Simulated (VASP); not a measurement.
Input:

```yaml
crystal:
  lattice:
    - [0.00000, 2.27460, 2.27460]
    - [2.27460, 0.00000, 2.27460]
    - [2.27460, 2.27460, 0.00000]
  atoms:
    - { symbol: Ta, position: [0.00000, 0.00000, 0.00000] }
    - { symbol: C, position: [0.50000, 0.50000, 0.50000] }
```

Computed with SCAN meta-GGA, VASP's PBE PAW potentials (set 64) (plane waves; VASP). Settings: 520 eV cut-off, 12×12×12 Γ-centred mesh, first-order Methfessel-Paxton smearing of 0.10 eV, potentials Ta_pv C.

Unless said otherwise, spin-orbit coupling is left out, though it shifts the bands of the heavy elements here.

What does the run give for the energy per atom (σ→0), pressure, band gap (on the k-mesh) with the smallest direct gap where there is one?

| Quantity | Value |
|---|---|
| band gap (on the k-mesh) | none (metal, semimetal or under 0.01 eV) |
| energy per atom (σ→0) | -38.880 eV/atom |
| pressure | -20.53 GPa |

Only differences to runs with the same potentials and settings are physical.

The compound is TaC in the rock salt structure. The cell was not relaxed at this level. The run is one of a series of settings (GGA removed, LMIXTAU = .TRUE., METAGGA = SCAN against the base run), some of them coarse on purpose. The electron count is odd and the run is not spin-polarised, which forces a metal.
